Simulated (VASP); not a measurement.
Li3N (alpha): the lattice constant c from VASP (plane waves, PAW) at several levels of theory. Static lattice.

```
level   lattice constant c (Å)
------  ----------------------
LDA                      3.789
PBE                      3.873
PBEsol                   3.853
SCAN                     3.853
r2SCAN                   3.865
```

The cell of the LDA run:

```cif
data_Li3N
_chemical_formula_sum 'Li3 N1'
_space_group_name_H-M_alt 'P 1'
_space_group_IT_number 1
_cell_length_a 3.54786
_cell_length_b 3.54786
_cell_length_c 3.78933
_cell_angle_alpha 90.000
_cell_angle_beta 90.000
_cell_angle_gamma 120.000
loop_
_space_group_symop_operation_xyz
  'x, y, z'
loop_
_atom_site_label
_atom_site_type_symbol
_atom_site_fract_x
_atom_site_fract_y
_atom_site_fract_z
_atom_site_occupancy
Li1 Li 0.33333 0.66667 0.00000 1
Li2 Li 0.66667 0.33333 0.00000 1
Li3 Li 0.00000 0.00000 0.50000 1
N1 N 0.00000 0.00000 0.00000 1
```

Only levels that ran to the end are used. Left out are those held back, those with too coarse a band path, GW runs whose mesh misses a band edge, hybrids' fits of cells that aren't cubic and levels without matching references; a question may draw on a part of the rest.

The compound is Li3N in the alpha structure.
